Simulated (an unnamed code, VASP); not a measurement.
# Cross-check of TiTeS (1T-TiSTe 3 layers, AA) between VASP and the unnamed code, part 2 of 2

Aim: how closely do two programs agree when they are given the same cell, functional and k mesh? The cell is taken from a series of runs on this material, whose earlier steps may have relaxed, scaled, displaced or heated it; both programs get it as it stands.

VASP 6.6.1 and the unnamed code.

So far: The starting structure; VASP: single point, PBE with D3(BJ).

## (3) the unnamed code: single point, PBE with D3(BJ)

Level of this step: the unnamed code beside VASP: Kohn-Sham DFT, plane waves, PBE with D3(BJ) (unnamed code).

The unnamed code runs on its default PAW (the set named soft_2) files.

The same cell, functional, mesh and smearing now go to the unnamed code, which takes its cutoff from its data sets.

input.yaml reads:

```yaml
crystal:
  lattice:
    - [3.5219816187, 0.0, 0.0]
    - [-1.7609908094, 3.0501255535, 0.0]
    - [0.0, 0.0, 33.4028842115]
  atoms:
    - { symbol: Te, position: [0.6666666667, 0.3333333333, 0.2694378109] }
    - { symbol: Ti, position: [0.0, 0.0, 0.3264248172] }
    - { symbol: S, position: [0.3333333333, 0.6666666667, 0.3641969094] }
    - { symbol: Te, position: [0.6666666667, 0.3333333333, 0.4528565527] }
    - { symbol: Ti, position: [0.0, 0.0, 0.5096017685] }
    - { symbol: S, position: [0.3333333333, 0.6666666667, 0.5474153269] }
    - { symbol: Te, position: [0.6666666667, 0.3333333333, 0.636027303] }
    - { symbol: Ti, position: [0.0, 0.0, 0.6930672985] }
    - { symbol: S, position: [0.3333333333, 0.6666666667, 0.7305621891] }
kpoints:
  mp_grid: { grid: [18, 18, 1] }
  band_path:
    path: [[0, 0, 0], [0.5, 0, 0], [0.33333333, 0.33333333, 0], [0, 0, 0]]
    npoints: 16
hamiltonian:
  xc: pbe
  dispersion: d3bj
scf:
  occupations: { method: fermi_dirac, width: 0.02585 }
  convergence: { dr2_threshold: 1.0e-10 }
efield:
  axis: 3
  dipole_correction: true
  ramp_position: 0.97
  ramp_width: 0.06
  amplitude: 0
output:
  dos: { projected: true, e_range: [-6, 5] }
  bader: true
  write_potential: true
  write_density: true
  volumetric_format: npy
  elf: true
```

Run with:

```console
$ dft run input.yaml --threads 4 --pin off --max-ram 12288MiB --backend cpu --events-out ev --progress --plain --runs-dir out
```

Numbers of over 12 decimals in the logs are rounded to 6 here.

The program printed:

```text
Engine: dft, x86_64-unknown-linux-gnu
Pseudopotentials: kind: paw
Pseudopotential: Te, paw, valence charge 16, recommended cutoff 420 eV (normal), Te.paw
Pseudopotential: Ti, paw, valence charge 12, recommended cutoff 420 eV (normal), Ti.paw
Pseudopotential: S, paw, valence charge 6, recommended cutoff 420 eV (normal), S.paw
Functional definition: PBE
  parameter kappa = 0.804
  parameter beta = 0.066725
  exchange = pbe_x(kappa = kappa, mu = beta*pi^2/3)
  correlation = pbe_c(beta = beta)
Crystal: 9 atoms, lattice volume = 358.830 Å³
Basis set: ecut = 420 eV, 6945 PW (Γ)
Bands: 62, of which v1, the nominal top of the filled ones, is band 51 counted from 1 (50 counted from 0)
Symmetry: 6 space group operations
Space group: P3m1 (ITA 156), of the structure as read, at distance tolerance 7.1e-5 Å
k-points: 37 of 324 (time reversal used)
Non-local potential: Te, projectors of the file, l = 0: 2, l = 1: 2, l = 2: 2, l = 3: 2
Non-local potential: Ti, projectors of the file, l = 0: 3, l = 1: 2, l = 2: 3, l = 3: 1
Non-local potential: S, projectors of the file, l = 0: 2, l = 1: 2, l = 2: 2
PAW form: soft (Blöchl's): semilocal exchange-correlation on the pseudo side does not see the compensation charge
PAW one-centre angular grid: Te, 590 points (default); XC on 64 Gauss nodes
PAW one-centre angular grid: Ti, 590 points (default); XC on 64 Gauss nodes
PAW one-centre angular grid: S, 110 points (default); XC on 64 Gauss nodes
Initial density: superposition of atomic densities (neutral atoms: chi_scale 0, normalization atom), corrected by the library's trained network
Initial wavefunctions: pseudopotential atomic-orbital guess
Functional: x = pbe(κ = 0.804, μ = 0.219515), c = pbe(β = 0.066725)
SCF iter   1: F=—  HF=-31158.062888 eV  |F-HF|=—  |Δ(HF+E_count)|=         —  Δρ=1.09e-2  dr2=1.27e1  ethr=1.77e-3  p=-0.115 e·Å  D=-5.81e-2 V/Å  ΔV_dip=1.94 eV  dr2_dipole=8.99e0  V_vac-E_F(+/−)=5.92/3.98 eV  ⟨swp⟩=7.9  Hψ=9451  notcnv=0  defer=3
efield: sawtooth ramp at fractional position 0.9700 (set: `efield.ramp_position`, or a place that a band, a saddle search or an elastic batch's reference lends), width 0.0600; the density the first Hamiltonian is built on has a dipole p = -0.115 e·Å; the dipole correction subtracts the counter field D = -5.81e-2 V/Å, which shifts the + side's vacuum level by +1.94 eV against the − side's; the planar-averaged density in the ramp window peaks in size at 1.7e-5 e/Å³
preconditioner: auto → LDOS  [metal: Δε(μ)=0.055 eV  Ē_g=6.582 eV  σ=0.026 eV  W_gap=0.45  n_scr=76 (ndim 8)  ℏωp=13.6 eV  f_vac=0.440  D(μ)=4.14/eV (n_scr^D=14)  β→1.0]
SCF iter   2: F=—  HF=-31158.022793 eV  |F-HF|=—  |Δ(HF+E_count)|=   4.01e-2  Δρ=1.03e-2  dr2=2.88e0  ethr=1.77e-3  p=0.000 e·Å  D=4.04e-5 V/Å  ΔV_dip=-0.00 eV  dr2_dipole=6.76e-1  V_vac-E_F(+/−)=4.66/4.67 eV  ⟨swp⟩=2.7  Hψ=3336  notcnv=0  defer=74
SCF iter   3: F=—  HF=-31157.868228 eV  |F-HF|=—  |Δ(HF+E_count)|=   1.55e-1  Δρ=4.63e-3  dr2=5.40e-1  ethr=1.77e-3  p=-0.021 e·Å  D=-1.06e-2 V/Å  ΔV_dip=0.35 eV  dr2_dipole=1.88e-2  V_vac-E_F(+/−)=5.01/4.66 eV  ⟨swp⟩=1.9  Hψ=2687  notcnv=0  defer=73
SCF iter   4: F=—  HF=-31157.846898 eV  |F-HF|=—  |Δ(HF+E_count)|=   2.13e-2  Δρ=1.15e-3  dr2=2.82e-2  ethr=5.29e-4  p=-0.039 e·Å  D=-1.97e-2 V/Å  ΔV_dip=0.66 eV  dr2_dipole=1.52e-3  V_vac-E_F(+/−)=5.15/4.49 eV  ⟨swp⟩=2.1  Hψ=2846  notcnv=0  defer=74
SCF iter   5: F=—  HF=-31157.846885 eV  |F-HF|=—  |Δ(HF+E_count)|=   1.25e-5  Δρ=6.56e-4  dr2=1.64e-2  ethr=2.77e-5  p=-0.030 e·Å  D=-1.52e-2 V/Å  ΔV_dip=0.51 eV  dr2_dipole=1.29e-4  V_vac-E_F(+/−)=5.14/4.63 eV  ⟨swp⟩=2.0  Hψ=3117  notcnv=0  defer=74
SCF iter   6: F=—  HF=-31157.846314 eV  |F-HF|=—  |Δ(HF+E_count)|=   5.72e-4  Δρ=2.72e-4  dr2=1.92e-3  ethr=1.61e-5  p=-0.035 e·Å  D=-1.75e-2 V/Å  ΔV_dip=0.59 eV  dr2_dipole=1.32e-4  V_vac-E_F(+/−)=5.14/4.55 eV  ⟨swp⟩=2.0  Hψ=2557  notcnv=0  defer=74
SCF iter   7: F=—  HF=-31157.846288 eV  |F-HF|=—  |Δ(HF+E_count)|=   2.52e-5  Δρ=6.11e-5  dr2=9.34e-5  ethr=1.88e-6  p=-0.034 e·Å  D=-1.69e-2 V/Å  ΔV_dip=0.57 eV  dr2_dipole=1.15e-5  V_vac-E_F(+/−)=5.13/4.57 eV  ⟨swp⟩=2.0  Hψ=2651  notcnv=0  defer=74
SCF iter   8: F=—  HF=-31157.846303 eV  |F-HF|=—  |Δ(HF+E_count)|=   1.48e-5  Δρ=2.38e-5  dr2=9.16e-6  ethr=9.16e-8  p=-0.034 e·Å  D=-1.70e-2 V/Å  ΔV_dip=0.57 eV  dr2_dipole=3.43e-12  V_vac-E_F(+/−)=5.13/4.56 eV  ⟨swp⟩=2.0  Hψ=3035  notcnv=0  defer=74
SCF iter   9: F=—  HF=-31157.846298 eV  |F-HF|=—  |Δ(HF+E_count)|=   4.99e-6  Δρ=6.36e-6  dr2=2.91e-7  ethr=8.98e-9  p=-0.034 e·Å  D=-1.70e-2 V/Å  ΔV_dip=0.57 eV  dr2_dipole=2.06e-8  V_vac-E_F(+/−)=5.13/4.56 eV  ⟨swp⟩=2.0  Hψ=2662  notcnv=0  defer=74
SCF iter  10: F=—  HF=-31157.846299 eV  |F-HF|=—  |Δ(HF+E_count)|=   5.41e-7  Δρ=1.91e-6  dr2=1.79e-8  ethr=2.86e-10  p=-0.034 e·Å  D=-1.70e-2 V/Å  ΔV_dip=0.57 eV  dr2_dipole=4.06e-9  V_vac-E_F(+/−)=5.13/4.56 eV  ⟨swp⟩=2.1  Hψ=2919  notcnv=0  defer=74
SCF iter  11: F=—  HF=-31157.846299 eV  |F-HF|=—  |Δ(HF+E_count)|=   3.75e-8  Δρ=5.26e-7  dr2=2.23e-9  ethr=1.75e-11  p=-0.034 e·Å  D=-1.70e-2 V/Å  ΔV_dip=0.57 eV  dr2_dipole=7.59e-10  V_vac-E_F(+/−)=5.13/4.56 eV  ⟨swp⟩=2.0  Hψ=3082  notcnv=0  defer=74
SCF iter  12: F=—  HF=-31157.846299 eV  |F-HF|=—  |Δ(HF+E_count)|=  7.20e-10  Δρ=1.47e-7  dr2=1.87e-10  ethr=2.18e-12  p=-0.034 e·Å  D=-1.70e-2 V/Å  ΔV_dip=0.57 eV  dr2_dipole=1.58e-12  V_vac-E_F(+/−)=5.13/4.56 eV  ⟨swp⟩=2.0  Hψ=2931  notcnv=0  defer=74
SCF iter  13: F=-31157.846299 eV  HF=-31157.846299 eV  |F-HF|=2.55e-11  |Δ(HF+E_count)|=  1.46e-10  Δρ=4.59e-8  dr2=8.24e-12  ethr=1.00e-12  p=-0.034 e·Å  D=-1.70e-2 V/Å  ΔV_dip=0.57 eV  dr2_dipole=8.12e-13  V_vac-E_F(+/−)=5.13/4.56 eV  ⟨swp⟩=10.6  Hψ=6124  notcnv=0
SCF 1 converged in 13 iterations: F = -31157.846299 eV  dr2 = 8.24e-12
  greatest PAW one-centre occupation: 0.999 electrons in one spin orbital (limit 2), on the Ti atom at site 7 (counted from 0), in its partial waves of l = 0
NSCF: frozen V_eff on 49 k-points
efield: sawtooth ramp at fractional position 0.9700 (kept from the solve that this one continues, or follows in the run), width 0.0600; the density the first Hamiltonian is built on has a dipole p = -0.034 e·Å; the dipole correction subtracts the counter field D = -1.70e-2 V/Å, which shifts the + side's vacuum level by +0.57 eV against the − side's; the planar-averaged density in the ramp window peaks in size at 1.7e-6 e/Å³
WARN: The output density's exchange-correlation potential varies sharply where the density is thin. Do not read a vacuum level from v_tot or v_xc, or from such a field of the output density. On a cell that repeats whose density bears no net charge and no dipole along the vacuum's axis use v_es (v_loc + v_h of the components); under efield.dipole_correction with no amplitude use v_es + v_field, which holds any externa [...]
SCF converged after 13 iterations
Free energy (F): -31157.846299 eV
Harris-Foulkes:  -31157.846299 eV  (|F-HF|=2.55e-11)
Internal energy: -31157.836538 eV  (E = F + TS)
E sigma→0 (E₀):  -31157.841418 eV
Entropy (-TS):   -0.009761 eV (-1.085 meV/atom)
Fermi energy:    3.448761 eV
Dipole field:    D = -0.017005 V/Å  (p = -0.033721 e·Å, saw-weighted, corrected)
Work function:   Φ+ = 5.1312 eV   Φ− = 4.5632 eV
Levels:          The Fermi level and band energies are counted from a zero that moves with the ramp; work functions are not
--- Per-component energies (eV) ---
  E_band       = -1959.526937
  E_kinetic    = 1683.336775
  E_local      = -112601.062956  (includes V_loc(G=0)·N_el)
  E_nonlocal   = -822.963373
  E_hartree    = 56196.456124
  E_xc         = -960.501704
  E_vxc        = -945.771258  (∫ρ·V_xc dr)
  E_paw        = -18929.706263  (= ΣΔE_a)
  E_vpaw       = -1665.373731  (= ΣTr[D̂ρ^β])
  E_aug_tail   = -0.000164  (compensation charges beyond the density's cutoff)
  E_efield     = 0.000287  (sawtooth field / dipole correction)
  E_vefield    = -0.604169  (∫n·V_field dr)
  E_ewald      = 44280.302647
  E_disp       = -3.697911  (pairwise vdW)
  E_smearing   = -0.009761  (= −TS)
  E_closure    = 0.000000  (closes the sum)
  Σ components = -31157.846299   (vs F -31157.846299, Δ=0.00e0)
--- Band table (eV; the first three rows and the last of 37) ---
  k-point 0: bands = [... 47 lower, 3.7309, 3.7309, 3.7389, 3.7389, 4.3798, 4.3798, 4.4168, 4.4806, ... 7 higher]
  k-point 1: bands = [... 47 lower, 3.5779, 3.5926, 3.6175, 3.6417, 4.1475, 4.1804, 4.1980, 4.4869, ... 7 higher]
  k-point 2: bands = [... 47 lower, 3.0387, 3.3528, 3.3967, 3.4368, 3.9899, 4.0080, 4.0216, 4.6616, ... 7 higher]
  k-point 36: bands = [... 47 lower, 1.0435, 1.0496, 1.1256, 1.2080, 4.3511, 4.3627, 4.3956, 4.4117, ... 7 higher]
--- Bader charges: 9 sites ---
  site symbol  charge [e]  shift [e]
     0     Te     -0.5820     0.0014
     1     Ti      1.5220     0.0009
     2      S     -0.9922     0.0005
     3     Te     -0.5318     0.0015
     4     Ti      1.5211     0.0009
     5      S     -0.9907     0.0005
     6     Te     -0.5265     0.0014
     7     Ti      1.5361     0.0008
     8      S     -0.9560     0.0005
  estimated error of the sums over rays = 6.5e-4 e
```

Elapsed: 52 s, on 4 threads of Intel Xeon Platinum 8375C at 2.90GHz (Ice Lake), shared host; peak memory 1.4 GiB.

The column dr2 measures how far the density is from self-consistency, as an energy; F and HF (Harris–Foulkes) agree once it is small.

## (4) Comparison

Known differences besides the potentials themselves: the data sets hold 102 valence electrons in the unnamed code (on its default PAW (the set named soft_2) files) and 72 in VASP; the cutoff is 420 eV in the unnamed code and 400 eV in VASP. Total energies have different zeros and are not compared.

Compared:

```tsv
quantity	unnamed code	VASP	difference
work function, lower of the two faces (eV)	4.56	4.57	-0.01
work function, higher of the two faces (eV)	5.13	5.12	+0.01
```

VASP's last cycles still show a density residual of 3e-03, so its state may not be settled. Where the cell holds vacuum, a pressure given here is an average over it and none of the material.

## (5) Results

| Property | Result |
| --- | --- |
| difference in work function, higher of the two faces (single point, PBE with D3(BJ)) | 0.011 eV |

In words: The difference in work function, higher of the two faces is 0.011 eV (single point, PBE with D3(BJ)). The data sets hold unlike numbers of valence electrons (102 in the unnamed code and 72 in VASP), so part of the differences may come from the potentials. How closely two codes agree says nothing of how well the functional describes the real material.

[Lines on the potential files, build, host, timing and source positions are cut from VASP's logs without a mark.]

[Logs are printed without paths, hosts, clocks, repeated set-up lines and the standing remarks that a program may print on its own settings, such as how far it seeks lower states.]

[Hosts, paths, dates, database ids (printed as entryN), source tags and the programs' standing remarks are cut or masked in the printed files.]

[VASP runs that did not converge can be left out without a line of their own.]
